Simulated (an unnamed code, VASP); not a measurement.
**P2WSeS (2H-WSSe under blue phosphorene, AC): VASP beside the unnamed code**

Aim: how closely do two programs agree when they are given the same cell, functional and k mesh? Of the first pair: The structure shown is the start of the unnamed-code relaxation below; VASP solves that cell, so the two are compared at the walk's first step.

Method: plane waves, with VASP 6.6.1 beside it; PBE with D3(BJ), in the unnamed code.

## Step 1: Set-up

The cell holds 5 atoms: 1 Se, 1 W, 1 S and 2 P. Cell: a = 3.265 Å, b = 3.265 Å, c = 46.845 Å, α = 90.0°, β = 90.0°, γ = 120.0°. Vacuum lies along c.

## Step 2: unnamed code: relaxation, PBE with D3(BJ)

The unnamed code runs on its default PAW (the set named soft_2) files.

The two programs are compared at the cell with which this relaxation starts, whose forces are those of its first step.

File input.yaml:

```yaml
crystal:
  lattice:
    - [3.265, 0.0, 0.0]
    - [-1.6325, 2.8275729434, 0.0]
    - [0.0, 0.0, 46.8448128103]
  atoms:
    - { symbol: Se, position: [0.3333333333, 0.6666666667, 0.4152007198] }
    - { symbol: W, position: [0.0, 0.0, 0.4559890125] }
    - { symbol: S, position: [0.3333333333, 0.6666666667, 0.4921529498] }
    - { symbol: P, position: [0.3333333333, 0.6666666667, 0.5583289] }
    - { symbol: P, position: [0.0, 0.0, 0.5847992802] }
  periodic: [true, true, false]
kpoints:
  mp_grid: { grid: [12, 12, 1] }
hamiltonian:
  xc: pbe
  dispersion: d3bj
scf:
  occupations: { method: fermi_dirac, width: 0.05 }
  convergence: { dr2_threshold: 1.0e-09 }
relax:
  f_tol: 0.004
  max_steps: 90
  cell: {}
output:
  write_potential: true
  write_density: true
  volumetric_format: npy
```

Run with:

```bash
$ dft run input.yaml --threads 2 --pin off --max-ram 3072MiB --backend cpu --events-out ev --progress --plain --runs-dir out
```

Numbers of over 12 decimals in the logs are rounded to 6 here.

The program printed:

```text
Warning: relax.cell: scf.convergence.dr2_threshold = 1e-9 eV is looser than the 1.55271639727e-10 eV advised for a relaxation that steers and ends on the stress (1e-10 eV for each atom of the cell: 5, times the square of relax.cell.stress_2d_tol = 0.05 N/m over 17.9 Å (the atoms' height at the walk's start and 5 Å past either face), 2.786e-2 GPa, over a crystal's default 0.05). What an SCF threshold leaves in a stress goes as its square root, and in the free energy as the threshold itself, and one threshold admits the most on a small cell: [figures from the program's tests cut] Set scf.convergence.dr2_threshold to 1.55271639727e-10 eV or tighter. [rest of the remark cut]
Engine: dft, x86_64-unknown-linux-gnu
Pseudopotentials: kind: paw
Pseudopotential: Se, paw, valence charge 16, recommended cutoff 420 eV (normal), Se.paw
Pseudopotential: W, paw, valence charge 14, recommended cutoff 420 eV (normal), W.paw
Pseudopotential: S, paw, valence charge 6, recommended cutoff 420 eV (normal), S.paw
Pseudopotential: P, paw, valence charge 5, recommended cutoff 420 eV (normal), P.paw
Functional definition: PBE
  parameter kappa = 0.804
  parameter beta = 0.066725
  exchange = pbe_x(kappa = kappa, mu = beta*pi^2/3)
  correlation = pbe_c(beta = beta)
Crystal: 5 atoms, lattice volume = 432.473 Å³
Basis set: ecut = 420 eV, 8617 PW (Γ), exchange–correlation on 48×48×640 points (8 copies of the dense FFT grid, shifted against one another)
Bands: 28, of which v1, the nominal top of the filled ones, is band 23 counted from 1 (22 counted from 0)
Symmetry: 6 space group operations
Space group: P3m1 (ITA 156), of the structure as read, at distance tolerance 7.6e-5 Å
k-points: 19 of 144 (time reversal used)
Non-local potential: Se, projectors of the file, l = 0: 2, l = 1: 2, l = 2: 3, l = 3: 1
Non-local potential: W, projectors of the file, l = 0: 3, l = 1: 2, l = 2: 2, l = 3: 1
Non-local potential: S, projectors of the file, l = 0: 2, l = 1: 2, l = 2: 2
Non-local potential: P, projectors of the file, l = 0: 2, l = 1: 2, l = 2: 2
PAW form: soft (Blöchl's): semilocal exchange-correlation on the pseudo side does not see the compensation charge
PAW one-centre angular grid: Se, 590 points (default); XC on 64 Gauss nodes
PAW one-centre angular grid: W, 590 points (default); XC on 64 Gauss nodes
PAW one-centre angular grid: S, 110 points (default); XC on 64 Gauss nodes
PAW one-centre angular grid: P, 110 points (default); XC on 64 Gauss nodes
Initial density: superposition of atomic densities (neutral atoms: chi_scale 0, normalization atom), corrected by the library's trained network
Initial wavefunctions: pseudopotential atomic-orbital guess
Functional: x = pbe(κ = 0.804, μ = 0.219515), c = pbe(β = 0.066725)
SCF iter   1: F=—  HF=-18270.240266 eV  |F-HF|=—  |Δ(HF+E_count)|=         —  Δρ=2.55e-3  dr2=2.38e-1  ethr=1.77e-3  ⟨swp⟩=14.8  Hψ=3932  notcnv=0
preconditioner: auto → Resta (q_TF=auto, 1.878 Å⁻¹)  ε∞=2.4  [insulator: Δε(μ)=1.068 eV  Ē_g=7.852 eV  σ=0.050 eV  W_gap=1.00  n_scr=28 (ndim 8)  ℏωp=9.4 eV  f_vac=0.745  D(μ)=0.00/eV (n_scr^D=0)  ε∞_Penn≈2.4  vacuum switching on, ρ_ref=4.5e-3 e/Å³]
SCF iter   2: F=—  HF=-18270.303524 eV  |F-HF|=—  |Δ(HF+E_count)|=   6.33e-2  Δρ=4.30e-3  dr2=1.08e0  ethr=5.18e-4  ⟨swp⟩=4.3  Hψ=1161  notcnv=0  defer=3  recentre
SCF iter   3: F=—  HF=-18270.228970 eV  |F-HF|=—  |Δ(HF+E_count)|=   7.46e-2  Δρ=1.37e-3  dr2=1.44e-2  ethr=5.18e-4  ⟨swp⟩=3.4  Hψ=1140  notcnv=0  defer=1
SCF iter   4: F=—  HF=-18270.231997 eV  |F-HF|=—  |Δ(HF+E_count)|=   3.03e-3  Δρ=5.99e-4  dr2=5.00e-3  ethr=3.13e-5  ⟨swp⟩=2.9  Hψ=1080  notcnv=0  defer=2
SCF iter   5: F=—  HF=-18270.232007 eV  |F-HF|=—  |Δ(HF+E_count)|=   9.91e-6  Δρ=1.76e-4  dr2=4.64e-4  ethr=1.09e-5  ⟨swp⟩=2.9  Hψ=824  notcnv=0  defer=2
SCF iter   6: F=—  HF=-18270.231977 eV  |F-HF|=—  |Δ(HF+E_count)|=   3.06e-5  Δρ=1.04e-4  dr2=5.97e-5  ethr=1.01e-6  ⟨swp⟩=3.0  Hψ=969  notcnv=0  defer=2
SCF iter   7: F=—  HF=-18270.231914 eV  |F-HF|=—  |Δ(HF+E_count)|=   6.27e-5  Δρ=5.12e-5  dr2=7.65e-5  ethr=1.30e-7  ⟨swp⟩=2.9  Hψ=1128  notcnv=0  defer=2
SCF iter   8: F=—  HF=-18270.231911 eV  |F-HF|=—  |Δ(HF+E_count)|=   3.25e-6  Δρ=1.74e-5  dr2=2.00e-6  ethr=1.30e-7  ⟨swp⟩=2.7  Hψ=783  notcnv=0  defer=2
SCF iter   9: F=—  HF=-18270.231870 eV  |F-HF|=—  |Δ(HF+E_count)|=   4.03e-5  Δρ=6.32e-6  dr2=7.72e-7  ethr=4.36e-9  ⟨swp⟩=3.3  Hψ=1218  notcnv=0  defer=1
[...]
SCF iter   3: F=—  HF=-18270.877558 eV  |F-HF|=—  |Δ(HF+E_count)|=   4.31e-6  Δρ=5.01e-5  dr2=6.55e-5  ethr=7.20e-8  ⟨swp⟩=3.2  Hψ=897  notcnv=0
SCF iter   4: F=—  HF=-18270.877551 eV  |F-HF|=—  |Δ(HF+E_count)|=   7.50e-6  Δρ=1.01e-5  dr2=1.11e-6  ethr=7.20e-8  ⟨swp⟩=2.5  Hψ=690  notcnv=0
SCF iter   5: F=—  HF=-18270.877511 eV  |F-HF|=—  |Δ(HF+E_count)|=   4.00e-5  Δρ=6.65e-6  dr2=1.88e-7  ethr=2.41e-9  ⟨swp⟩=3.5  Hψ=1133  notcnv=0
SCF iter   6: F=—  HF=-18270.877511 eV  |F-HF|=—  |Δ(HF+E_count)|=   1.63e-8  Δρ=1.41e-6  dr2=9.38e-9  ethr=4.08e-10  ⟨swp⟩=3.3  Hψ=1052  notcnv=0
SCF iter   7: F=—  HF=-18270.877511 eV  |F-HF|=—  |Δ(HF+E_count)|=   5.84e-9  Δρ=4.61e-7  dr2=2.04e-9  ethr=2.04e-11  ⟨swp⟩=3.4  Hψ=1169  notcnv=0
SCF iter   8: F=—  HF=-18270.877511 eV  |F-HF|=—  |Δ(HF+E_count)|=   2.23e-9  Δρ=4.47e-7  dr2=2.69e-9  ethr=2.17e-12  ⟨swp⟩=12.9  Hψ=4443  notcnv=0
SCF iter   9: F=-18270.877511 eV  HF=-18270.877511 eV  |F-HF|=2.73e-10  |Δ(HF+E_count)|=  3.46e-10  Δρ=1.09e-7  dr2=9.72e-11  ethr=2.17e-12  ⟨swp⟩=9.5  Hψ=3838  notcnv=0
SCF 5 converged in 9 iterations: F = -18270.877511 eV  dr2 = 9.72e-11
relax step   5: F+E_penalty+E_count = -18270.87751076 eV  Δ(F+E_penalty+E_count) = -1.645e-4 eV  max|allowed force component| = 1.532e-2 eV/Å  Δτ_max = 0.0043 Å  P = -0.048 N/m  Ω = 423.381 Å³  energy of the carried Pulay correction = +2.925e-4 eV  fix = [c, alpha, beta]  reactions: c -0.000 N/m  (9 SCF iters, accepted)
[...]
relax step   6: F+E_penalty+E_count = -18270.87753148 eV  Δ(F+E_penalty+E_count) = -2.072e-5 eV  max|allowed force component| = 1.415e-3 eV/Å  Δτ_max = 0.0022 Å  P = -0.002 N/m  Ω = 423.222 Å³  energy of the carried Pulay correction = +2.976e-4 eV  fix = [c, alpha, beta]  reactions: c -0.000 N/m  (8 SCF iters, accepted)
[...]
relax step   7: F+E_penalty+E_count = -18270.87722632 eV  Δ(F+E_penalty+E_count) = +3.052e-4 eV  max|allowed force component| = 1.418e-3 eV/Å  Δτ_max = 0.0000 Å  P = -0.002 N/m  Ω = 423.222 Å³  fix = [c, alpha, beta]  reactions: c -0.000 N/m  stress off target by 2.40e-3 N/m on what of the cell is left free  SCF on the basis re-selected at this cell (its energy is not comparable with the rows above)  (5 SCF iters)
basis re-selected at this cell: Δ(F+E_penalty+E_count) = +3.052e-4 eV, ΔP = -0.001 N/m vs the last step (what re-selecting the basis moved, of the pressure what is left beyond the Pulay correction that the steps carried, after the strain that the cell walked since its last selection, with what the two solves' SCF thresholds leave and, on support functions, any second-order correction that the steps lacked; it is no m [...]
SCF converged after 5 iterations
Free energy (F): -18270.877226 eV
Harris-Foulkes:  -18270.877226 eV  (|F-HF|=2.98e-10)
Internal energy: -18270.877226 eV  (E = F + TS)
E sigma→0 (E₀):  -18270.877226 eV
Entropy (-TS):   -0.000000 eV (-0.000 meV/atom)
Fermi energy:    -4.596648 eV
--- Per-component energies (eV) ---
  E_band       = -1252.059199
  E_kinetic    = 817.401919
  E_local      = -185600.698218  (includes V_loc(G=0)·N_el)
  E_nonlocal   = -498.252226
  E_hartree    = 92251.127481
  E_xc         = -591.491400
  E_vxc        = -546.256588  (∫ρ·V_xc dr)
  E_paw        = -12212.977739  (= ΣΔE_a)
  E_vpaw       = 73.492785  (= ΣTr[D̂ρ^β])
  E_aug_tail   = -0.000664  (compensation charges beyond the density's cutoff)
  E_ewald      = 87565.603006
  E_disp       = -1.589385  (pairwise vdW)
  E_smearing   = -0.000000  (= −TS)
  E_closure    = -0.000000  (closes the sum)
  Σ components = -18270.877226   (vs F -18270.877226, Δ=0.00e0)
--- Forces (eV/Å), atoms counted from 1 ---
  atom   1  Se     0.00000000     0.00000000     0.00058705
  atom   2  W      0.00000000    -0.00000000    -0.00141773
  atom   3  S      0.00000000    -0.00000000     0.00074751
  atom   4  P      0.00000000    -0.00000000    -0.00027025
  atom   5  P      0.00000000     0.00000000     0.00035668
  max |Σ_I F_I| component: 3.26e-6 eV/Å
--- 2D stress c σ (N/m, compression-positive) ---
       -0.002396       0.000000      -0.000000
        0.000000      -0.002396      -0.000000
       -0.000000      -0.000000      -0.000000
  P = ½ c Tr σ = -0.0024 N/m
--- Band table (eV; the first three rows and the last of 19) ---
  k-point 0: bands = [... 19 lower, -6.4224, -5.7772, -5.7772, -5.2803, -2.4282, -2.4282, -2.1798, -2.1798, ... 1 higher]
  k-point 1: bands = [... 19 lower, -6.6783, -6.3473, -6.0429, -5.3257, -2.6151, -2.5253, -2.3745, -2.1613, ... 1 higher]
  k-point 2: bands = [... 19 lower, -6.8584, -6.6104, -6.2225, -5.5455, -3.1664, -2.7769, -2.6181, -2.5272, ... 1 higher]
  k-point 18: bands = [... 19 lower, -7.9283, -7.5937, -7.4060, -5.3823, -3.7967, -3.6058, -2.2945, -1.6024, ... 1 higher]
  the weakly bound empty levels are not read free of the cell's end (no_gap_told)
--- Relaxed structure (6 steps of the walk, 6 accepted, 1 SCFs on fresh bases) ---
  F+E_penalty+E_count = -18270.87722632 eV   max|allowed force component| = 1.418e-3 eV/Å   (the final SCF, on the basis selected at the relaxed cell)
  cell:  # Å, volume = 423.2225 Å³
    - [3.229894, 0, 0]
    - [-1.614947, 2.797170, 0]
    - [0, 0, 46.8448128103]
  atoms:
    - { symbol: Se, position: [0.333333, 0.666667, 0.415818] }
    - { symbol: W, position: [-1.8878076014935825e-18, -3.330669074069341e-17, 0.452434] }
    - { symbol: S, position: [0.333333, 0.666667, 0.485264] }
    - { symbol: P, position: [0.333333, 0.666667, 0.563130] }
    - { symbol: P, position: [2.6690136298945814e-18, -3.3306690740693395e-17, 0.589826] }
```

Run time: 5.7 min. Hardware: 2 threads of Intel Xeon at 2.50GHz (Skylake/Cascade Lake), shared host; peak memory 0.73 GiB.

In the SCF lines HF is the Harris–Foulkes energy and dr2 the Hartree energy of the density residual, in eV; the loop may stop once dr2 is under the threshold and the program's other checks hold. Hψ counts applications of the Hamiltonian.

## Step 3: VASP: single point, PBE with D3(BJ), start cell, pair 1

The same cell, functional, mesh and smearing now go to VASP, with its own data sets.

Lines of VASP's logs that name or quote its potential files are left out.

File INCAR:

```
SYSTEM = P2WSeS
PREC = Accurate
ENCUT = 520
EDIFF = 1E-06
NELM = 120
ISMEAR = -1
SIGMA = 0.05
LREAL = .FALSE.
ALGO = Normal
GGA = PE
IVDW = 12
NBANDS = 20
LASPH = .TRUE.
LORBIT = 11
LWAVE = .FALSE.
LCHARG = .FALSE.
ISIF = 2
LDIPOL = .TRUE.
IDIPOL = 3
DIPOL = 0.5 0.5 0.501
LVHAR = .TRUE.
GGA_COMPAT = .FALSE.
EFERMI = MIDGAP
NELMDL = -8
KPAR = 2
```

File POSCAR:

```
P2WSeS
1.0
    3.2650000000      0.0000000000      0.0000000000
   -1.6325000000      2.8275730000      0.0000000000
    0.0000000000      0.0000000000     46.8448130000
Se W S P
1 1 1 2
Direct
    0.3333333923      0.6666667846      0.4152007182
    0.0000000590      0.0000001179      0.4559890121
    0.3333333923      0.6666667846      0.4921529519
    0.3333333923      0.6666667846      0.5583289019
    0.0000000590      0.0000001179      0.5847992818
```

File KPOINTS:

```
Automatic mesh
0
Gamma
12 12 1
0 0 0
```

The projector-augmented-wave data sets are Se, W, S and P (PBE family, release 64).

Run with:

```bash
$ mpirun -np 2 vasp_std
```

The program printed:

```text
[banner, memory and clock lines left out]
running    2 mpi-ranks, on    1 nodes
 distrk:  each k-point on    1 cores,    2 groups
 distr:  one band on    1 cores,    1 groups

 POSCAR found type information on POSCAR SeW S P
 POSCAR found :  4 types and       5 ions
 LDA part: xc-table for (Slater+PW92), standard interpolation
 POSCAR, INCAR and KPOINTS ok, starting setup
 FFT: planning ... GRIDC
 FFT: planning ... GRID_SOFT
 FFT: planning ... GRID
 WAVECAR not read
 entering main loop
       N       E                     dE             d eps       ncg     rms          rms(c)
DAV:   1     0.213014896574E+03    0.21301E+03   -0.87437E+03   768   0.984E+02
DAV:   2    -0.186158136604E+01   -0.21488E+03   -0.20247E+03  1220   0.173E+02
DAV:   3    -0.333482494550E+02   -0.31487E+02   -0.30995E+02   968   0.808E+01
DAV:   4    -0.343022773154E+02   -0.95403E+00   -0.94577E+00  1116   0.165E+01
DAV:   5    -0.343235133344E+02   -0.21236E-01   -0.21177E-01  1172   0.243E+00
DAV:   6    -0.343241508650E+02   -0.63753E-03   -0.63679E-03  1136   0.394E-01
DAV:   7    -0.343241685484E+02   -0.17683E-04   -0.17680E-04  1220   0.566E-02
DAV:   8    -0.343241690343E+02   -0.48591E-06   -0.48603E-06  1036   0.741E-03    0.206E+01
DAV:   9    -0.331367299897E+02    0.11874E+01   -0.64800E+00  1152   0.139E+01    0.925E+00
DAV:  10    -0.330658900322E+02    0.70840E-01   -0.64790E+00  1048   0.137E+01    0.659E+00
DAV:  11    -0.326771830404E+02    0.38871E+00   -0.90943E-01  1012   0.623E+00    0.939E-01
DAV:  12    -0.326797304564E+02   -0.25474E-02   -0.14003E-01   968   0.231E+00    0.535E-01
DAV:  13    -0.326762491239E+02    0.34813E-02   -0.28006E-02   976   0.128E+00    0.202E-01
DAV:  14    -0.326756632533E+02    0.58587E-03   -0.54193E-03  1016   0.437E-01    0.165E-01
[...]
DAV:  21    -0.326756015073E+02   -0.50422E-04   -0.37307E-06   888   0.759E-03    0.259E-03
DAV:  22    -0.326756230443E+02   -0.21537E-04   -0.89930E-07   860   0.335E-03    0.165E-03
DAV:  23    -0.326756319251E+02   -0.88807E-05   -0.21256E-07   676   0.204E-03    0.853E-04
DAV:  24    -0.326756398914E+02   -0.79664E-05   -0.12239E-07   572   0.145E-03    0.986E-04
DAV:  25    -0.326756446204E+02   -0.47290E-05   -0.14436E-07   712   0.992E-04    0.657E-04
DAV:  26    -0.326756458227E+02   -0.12022E-05   -0.12878E-08   432   0.461E-04    0.436E-04
DAV:  27    -0.326756469251E+02   -0.11024E-05   -0.12351E-08   436   0.357E-04    0.196E-04
DAV:  28    -0.326756477760E+02   -0.85095E-06   -0.12460E-08   436   0.302E-04
   1 F= -.34265660E+02 E0= -.34265660E+02  d E =-.185491E-05
```

From OUTCAR (step 3):

```text
ion  position               nearest neighbor table
   1  0.333  0.667  0.415-   2 2.68   2 2.68   2 2.68
   2  0.000  0.000  0.456-   3 2.53   3 2.53   3 2.53   1 2.68   1 2.68   1 2.68
   3  0.333  0.667  0.492-   2 2.53   2 2.53   2 2.53
   4  0.333  0.667  0.558-   5 2.26   5 2.26   5 2.26
   5  0.000  0.000  0.585-   4 2.26   4 2.26   4 2.26

  LATTYP: Found a hexagonal cell.
 ALAT       =     3.2650000000
 C/A-ratio  =    14.3475690658

 Subroutine GETGRP returns: Found  6 space group operations
 (whereof  6 operations were pure point group operations)

The static configuration has the point symmetry C_3v.

 Found     19 irreducible k-points:

   k-points           NKPTS =     19   k-points in BZ     NKDIM =     19   number of bands    NBANDS=     20

   dimension x,y,z NGX =    24 NGY =   24 NGZ =  350
   dimension x,y,z NGXF=    48 NGYF=   48 NGZF=  700

   ENCUT  =  520.0 eV  38.22 Ry    6.18 a.u.   6.07  6.07 87.10*2*pi/ulx,y,z

   NELECT =      28.0000    total number of electrons

 k-points in reciprocal lattice and weights: Automatic mesh
   0.00000000  0.00000000  0.00000000       0.007
   0.08333333  0.00000000  0.00000000       0.042
   0.16666667  0.00000000  0.00000000       0.042
   0.25000000  0.00000000  0.00000000       0.042
   0.33333333  0.00000000  0.00000000       0.042
   0.41666667  0.00000000  0.00000000       0.042
   0.50000000  0.00000000  0.00000000       0.021
   0.08333333  0.08333333  0.00000000       0.042
   0.16666667  0.08333333  0.00000000       0.083
[...]
0.33333333  0.25000000  0.00000000       0.083
   0.33333333  0.33333333  0.00000000       0.014

 dipolmoment           0.000000      0.000000      0.029537 electrons x Angstroem

 average (electrostatic) potential at core
       1 -61.0600       2 -48.9024       3 -94.2907       4 -91.5959       5 -91.5915

 E-fermi :  -2.1989

 k-point     1 :       0.0000    0.0000    0.0000
  band No.  band energies     occupation
    ...
     10      -3.6174      2.00000
     11      -3.6174      2.00000
     12      -3.4725      2.00000
     13      -3.4725      2.00000
     14      -2.7563      1.99997
     15      -0.3383      0.00000
     16      -0.3383      0.00000
     17      -0.0617      0.00000
     18      -0.0617      0.00000
     19       0.4182      0.00000
    ...

 k-point     2 :       0.0833    0.0000    0.0000
  band No.  band energies     occupation
    ...
     10      -4.0862      2.00000
     11      -3.8683      2.00000
     12      -3.6859      2.00000
     13      -3.6006      2.00000
     14      -2.7731      1.99998
     15      -0.6244      0.00000
     16      -0.3895      0.00000
     17      -0.3232      0.00000
     18       0.0297      0.00000
     19       0.1337      0.00000
    ...

 k-point     3 :       0.1667    0.0000    0.0000
  band No.  band energies     occupation
    ...
     10      -4.4065      2.00000
     11      -4.2843      2.00000
     12      -3.9501      2.00000
     13      -3.7898      2.00000
     14      -2.9237      2.00000
     15      -1.1862      0.00000
     16      -0.6219      0.00000
     17      -0.5731      0.00000
     18      -0.2896      0.00000
     19       0.2964      0.00000
    ...

 Edisp (eV)   -1.59001

  Total      -4.73468    -4.73468    -8.45203     0.00000     0.00000     0.00000
  in kB     -17.54054   -17.54054   -31.31215     0.00000     0.00000     0.00000
  external pressure =      -22.13 kB  Pullay stress =        0.00 kB

  energy-cutoff  :      520.00
  volume of cell :      432.47
      direct lattice vectors                 reciprocal lattice vectors
     3.265000000  0.000000000  0.000000000     0.306278714  0.176830094  0.000000000
    -1.632500000  2.827573000  0.000000000     0.000000000  0.353660188  0.000000000
     0.000000000  0.000000000 46.844813000     0.000000000  0.000000000  0.021347081

 POSITION                                       TOTAL-FORCE (eV/Angst)
 -----------------------------------------------------------------------------------
      0.00000      1.88505     19.45000         0.000000     -0.000000      2.797183
      0.00000      0.00000     21.36072         0.000000      0.000000     -0.224491
      0.00000      1.88505     23.05481        -0.000000      0.000000     -2.974125
      0.00000      1.88505     26.15481         0.000000     -0.000000      0.376080
      0.00000      0.00000     27.39481         0.000000      0.000000      0.025353
 -----------------------------------------------------------------------------------
    total drift:                               -0.000000     -0.000456     -0.000005

  FREE ENERGIE OF THE ION-ELECTRON SYSTEM (eV)
  ---------------------------------------------------
  free  energy   TOTEN  =       -34.2656604333 eV

  energy  without entropy=      -34.2656585784  energy(sigma->0) =      -34.26565951

 vacuum level on the upper side and lower side of the slab         2.670         2.091

 total charge
# of ion       s       p       d       tot
------------------------------------------
    1        1.482   2.258   0.048   3.788
    2        0.491   0.531   3.930   4.951
    3        1.369   2.282   0.000   3.651
    4        1.103   1.357   0.000   2.460
    5        1.096   1.357   0.000   2.453
--------------------------------------------------
tot          5.541   7.785   3.977  17.303

[... 3 further parts left out ...]
```

This run has no spin polarisation, so a moment on W, if there is one, isn't seen.

(Part 1 of 2 ends here.)

[Lines on the potential files, build, host, timing and source positions are cut from VASP's logs without a mark.]

[Logs are printed without paths, hosts, clocks, repeated set-up lines and the standing remarks that a program may print on its own settings, such as how far it seeks lower states.]

[Hosts, paths, dates, database ids (printed as entryN), source tags and the programs' standing remarks are cut or masked in the printed files.]

[VASP runs that did not converge can be left out without a line of their own.]
